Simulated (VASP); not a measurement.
These are PBE GGA, VASP's PBE PAW potentials (set 64) (plane waves; VASP) values and carry that method's errors.

The input files of a VASP run:

**KPOINTS**
```
Automatic
0
Gamma
1 1 1
0 0 0
```

**INCAR**
```
! general
SYSTEM     = BSi63
PREC       = Normal
ENCUT      = 400   ! plane-wave cut-off (eV)
LREAL      = Auto   ! projection in real space or not
LASPH      = .TRUE.
ISYM       = 0
NELECT     = 253.0

! electronic loop
EDIFF      = 1E-6   ! SCF stop (eV)
NELM       = 100   ! most electronic steps
NELMIN     = 4
ALGO       = Fast

! smearing
ISMEAR     = 0   ! Gaussian
SIGMA      = 0.05   ! width (eV)

! functional
GGA        = PE   ! PBE

! spin
ISPIN      = 2   ! spin-polarised
MAGMOM     = 64*0.0156
NUPDOWN    = 1

! output
LWAVE      = .TRUE.
LCHARG     = .FALSE.
LORBIT     = 11   ! lm-projected

! other
LHYPERFINE = .TRUE.
```

### POSCAR
```
BSi63
1
   10.9370747000     0.0000000000     0.0000000000
    0.0000000000    10.9370747000     0.0000000000
    0.0000000000     0.0000000000    10.9370747000
Si B
63 1
Direct
  0.5000359061   0.0005761032   0.9991699036
  0.6241074546   0.1258551364   0.1273032398
  0.7497226607   0.2508213304   0.9996896627
  0.8731772632   0.3749199993   0.1271984558
  0.7496226104   0.0005320646   0.2498114240
  0.8727575514   0.1261563216   0.3762687551
  0.9999609087   0.0006839680   0.9994039001
  0.1250106801   0.1242334345   0.1255311009
  0.2502707372   0.2508166359   0.9991327112
  0.3748749330   0.3741102746   0.1263097058
  0.5000493178   0.5005753184   0.9993233315
  0.6247396314   0.6239440994   0.1267657599
  0.7497385736   0.7501616054   0.9994685107
  0.8748334108   0.8741388902   0.1255393818
  0.2501948947   0.0001562519   0.2496303325
  0.3748413848   0.1250338810   0.3753101045
  0.5011839275   0.2549766760   0.2536848868
  0.6102634126   0.3880898682   0.3898980236
  0.7455707628   0.4988660082   0.2537962304
  0.8736190684   0.6238798093   0.3755640010
  0.5000371288   0.0007083306   0.4994098406
  0.6251289312   0.1249802977   0.6255973259
  0.7453825743   0.2552270501   0.4983547435
  0.8740185630   0.3740827122   0.6254830085
  0.7498754356   0.0001001285   0.7492535046
  0.8747642893   0.1243064544   0.8752576969
  0.9998715605   0.5005044631   0.9991410459
  0.1265552761   0.6235008265   0.1270440256
  0.2503141797   0.7501292259   0.9994257912
  0.3755509913   0.8723291544   0.1269779590
  0.9997732887   0.2507367505   0.2497396809
  0.1258444090   0.3740768532   0.3755039684
  0.2542637347   0.5018078470   0.2536252427
  0.3885796624   0.6097933909   0.3893981536
  0.4983307728   0.7462143098   0.2537203094
  0.6246065940   0.8728545662   0.3756829153
  0.9998715656   0.0007283783   0.4995131280
  0.1268467653   0.1259179275   0.6246919207
  0.2544196806   0.2548936367   0.5005353559
  0.3895186905   0.3881892552   0.6108589472
  0.6105069047   0.6093000263   0.6110773336
  0.7456258336   0.7461157484   0.5009146220
  0.8732763436   0.8722157086   0.6247474043
  0.2504285700   0.0006005540   0.7490671371
  0.3757263627   0.1261492659   0.8733463960
  0.4990835048   0.2551022315   0.7448006381
  0.6249924469   0.3741286644   0.8745239757
  0.7454173737   0.5016738069   0.7446535171
  0.8728097258   0.6234918771   0.8734245750
  0.0000385472   0.7501635408   0.2496913347
  0.1264528345   0.8723491874   0.3761524417
  0.0000330641   0.5005695974   0.4993933194
  0.1260589263   0.6239365338   0.6255020581
  0.2543617863   0.7461284921   0.4979483569
  0.3750468696   0.8729663689   0.6252975994
  0.0003034162   0.2508273396   0.7490656700
  0.1267344149   0.3749726893   0.8735332826
  0.2545652545   0.4990032414   0.7448138586
  0.3750381204   0.6239224734   0.8741554513
  0.5015529174   0.7460058892   0.7447063015
  0.6242520065   0.8720871201   0.8736356473
  0.9999763102   0.7501786370   0.7492440396
  0.1249885512   0.8741512027   0.8754402152
  0.4998567318   0.5013725689   0.4984658392
```

POTCAR, in this order: Si B (PBE.64 set). Program: vasp_gam. Read from the step before: WAVECAR.

The run wrote:

OSZICAR:
```
       N       E                     dE             d eps       ncg     rms          rms(c)
DAV:   1    -0.352351525705E+03   -0.35235E+03   -0.23101E-05   912   0.137E-02    0.619E-03
RMM:   2    -0.352351524172E+03    0.15330E-05   -0.66848E-06   672   0.510E-03    0.214E-03
RMM:   3    -0.352351524031E+03    0.14052E-06   -0.47892E-06   559   0.288E-03    0.143E-03
RMM:   4    -0.352351524076E+03   -0.44638E-07   -0.54359E-07   416   0.151E-03
   1 F= -.35235152E+03 E0= -.35233756E+03  d E =-.279217E-01  mag=     1.0000
```

OUTCAR:
```
------------------------ aborting loop because EDIFF is reached ----------------------------------------
  FORCE on cell =-STRESS in cart. coord.  units (eV):
  Direction    XX          YY          ZZ          XY          YZ          ZX
  --------------------------------------------------------------------------------------
  Total      -23.7057249    -23.8512469    -23.7985165     -4.2275128      0.2723081      5.7244461
  in kB      -29.0308858    -29.2090973    -29.1445217     -5.1771646      0.3334784      7.0103632
  external PRESSURE =     -29.1281683 kB  Pullay stress =       0.0000000 kB
  volume of cell :     1308.29
      direct lattice vectors                 reciprocal lattice vectors
    10.937074700  0.000000000  0.000000000     0.091432127  0.000000000  0.000000000
     0.000000000 10.937074700  0.000000000     0.000000000  0.091432127  0.000000000
     0.000000000  0.000000000 10.937074700     0.000000000  0.000000000  0.091432127
 POSITION                                       TOTAL-FORCE (eV/Angst)
 -----------------------------------------------------------------------------------
      5.46893      0.00630     10.92800         0.001007     -0.001551     -0.002768
      6.82591      1.37649      1.39233         0.000753      0.005984      0.006743
      8.19977      2.74325     10.93368         0.007327     -0.010778      0.000026
      9.55000      4.10053      1.39118        -0.000316     -0.009151      0.003042
      8.19868      0.00582      2.73221         0.006699     -0.000538     -0.002369
      9.54541      1.37978      4.11528        -0.006653     -0.000938     -0.003990
     10.93665      0.00748     10.93056         0.004927     -0.006170     -0.003819
      1.36725      1.35875      1.37294        -0.007149      0.000263     -0.008373
      2.73723      2.74320     10.92759        -0.002265     -0.004480     -0.006990
      4.10004      4.09167      1.38146        -0.008650      0.002534      0.000896
      5.46908      5.47483     10.92967         0.001954      0.003071     -0.002635
      6.83282      6.82412      1.38645        -0.005181     -0.001487     -0.004391
      8.19995      8.20457     10.93126         0.001209      0.000662     -0.001838
      9.56812      9.56052      1.37303        -0.006128      0.007145     -0.002812
      2.73640      0.00171      2.73023         0.002401     -0.003094     -0.003055
      4.09967      1.36750      4.10479        -0.002943      0.001187     -0.000687
      5.48149      2.78870      2.77457         0.011449     -0.001726      0.000765
      6.67450      4.24457      4.26434         0.008169     -0.001243     -0.000023
      8.15436      5.45613      2.77579         0.001783     -0.006916     -0.001375
      9.55484      6.82342      4.10757        -0.000832     -0.000565      0.002174
      5.46894      0.00775      5.46208         0.001933     -0.001285     -0.003991
      6.83708      1.36692      6.84220        -0.002056     -0.002022      0.004007
      8.15230      2.79144      5.45054         0.003943     -0.002479     -0.009652
      9.55921      4.09137      6.84095         0.000690     -0.000617      0.005837
      8.20144      0.00110      8.19464         0.004315     -0.002831     -0.000336
      9.56736      1.35955      9.57276         0.004090      0.001900      0.006913
     10.93567      5.47405     10.92768         0.000709     -0.004694     -0.000570
      1.38414      6.81928      1.38949        -0.003041      0.001577      0.011725
      2.73770      8.20422     10.93079         0.001703      0.000169      0.001700
      4.10743      9.54073      1.38877        -0.009729      0.001901     -0.000385
     10.93460      2.74233      2.73142         0.002683     -0.005255     -0.007539
      1.37637      4.09131      4.10691        -0.002720     -0.002929     -0.002805
      2.78090      5.48831      2.77392         0.002726     -0.000545     -0.004220
      4.24992      6.66936      4.25888        -0.002037      0.008367      0.006343
      5.45028      8.16140      2.77496        -0.001442     -0.000555     -0.005956
      6.83137      9.54648      4.10887         0.000208      0.001672     -0.000227
     10.93567      0.00797      5.46321         0.002580     -0.000815     -0.002362
      1.38733      1.37717      6.83230        -0.003190      0.010139     -0.000564
      2.78261      2.78779      5.47439         0.007957     -0.000850      0.001962
      4.26020      4.24565      6.68101        -0.008660      0.004328      0.006411
      6.67716      6.66396      6.68340         0.001913      0.012039      0.013765
      8.15497      8.16032      5.47854         0.003904     -0.002788      0.002836
      9.55109      9.53949      6.83291        -0.002440     -0.003089      0.004345
      2.73896      0.00657      8.19260        -0.005232      0.001211     -0.000933
      4.10935      1.37970      9.55185        -0.004092      0.003525     -0.001788
      5.45851      2.79007      8.14594         0.003782     -0.004287     -0.001896
      6.83559      4.09187      9.56473         0.001362     -0.004928      0.001300
      8.15269      5.48684      8.14433         0.011186     -0.000288      0.004214
      9.54599      6.81918      9.55271        -0.006043     -0.000624      0.000852
      0.00042      8.20459      2.73089         0.003291     -0.000564      0.000426
      1.38302      9.54095      4.11401        -0.002658     -0.003039     -0.002635
      0.00036      5.47477      5.46190         0.002448      0.002857     -0.003552
      1.37872      6.82404      6.84116        -0.009839      0.003854     -0.000416
      2.78197      8.16046      5.44610        -0.000803      0.000833     -0.001514
      4.10192      9.54770      6.83893        -0.007747      0.007466      0.006656
      0.00332      2.74332      8.19259         0.005363     -0.002847     -0.000476
      1.38610      4.10110      9.55390         0.000862     -0.004332      0.001329
      2.78420      5.45764      8.14608         0.004833     -0.001446     -0.004373
      4.10182      6.82389      9.56070        -0.011217      0.007233      0.009177
      5.48552      8.15912      8.14491         0.002806     -0.001369      0.001389
      6.82749      9.53808      9.55502        -0.004556     -0.002731      0.003780
     10.93682      8.20476      8.19454         0.001100      0.001776     -0.000548
      1.36701      9.56066      9.57476        -0.002322      0.011194     -0.000379
      5.46697      5.48355      5.45176         0.005875      0.002964     -0.006370
 -----------------------------------------------------------------------------------
    total drift:                                0.040030     -0.078405      0.130830
  FREE ENERGIE OF THE ION-ELECTRON SYSTEM (eV)
  ---------------------------------------------------
  free  energy   TOTEN  =      -352.3515240757 eV

  energy  without entropy=     -352.3236024096  energy(sigma->0) =     -352.33756324

 total charge

# of ion       s       p       d       tot
------------------------------------------
    1        0.740   0.917   0.000   1.657
    2        0.740   0.924   0.000   1.664
    3        0.740   0.931   0.000   1.671
    4        0.740   0.925   0.000   1.665
    5        0.740   0.930   0.000   1.670
    6        0.740   0.923   0.000   1.663
    7        0.740   0.932   0.000   1.672
    8        0.740   0.931   0.000   1.671
    9        0.740   0.931   0.000   1.671
   10        0.741   0.931   0.000   1.671
   11        0.740   0.929   0.000   1.669
   12        0.741   0.930   0.000   1.671
   13        0.740   0.930   0.000   1.670
   14        0.740   0.931   0.000   1.671
   15        0.740   0.931   0.000   1.671
   16        0.741   0.930   0.000   1.671
   17        0.741   0.923   0.000   1.664
   18        0.739   0.895   0.000   1.635
   19        0.741   0.923   0.000   1.664
   20        0.741   0.930   0.000   1.671
...
```
(Selected blocks of OUTCAR.)

The cell is charged, with a uniform compensating background. Its total energy and pressure therefore depend on where the average potential is set, and the large negative pressure is no sign that the crystal would shrink.  The supercell is sampled at Γ alone, which is coarse: total energies, pressure and levels can be off, energies of defects by several tenths of an eV.

The cell is a supercell with a defect, built from Si (diamond): B_Si, charge +2. Boron is a shallow acceptor, so the missing electrons are holes in silicon's valence band, spread over the whole cell, and not a localised charge state of the defect.
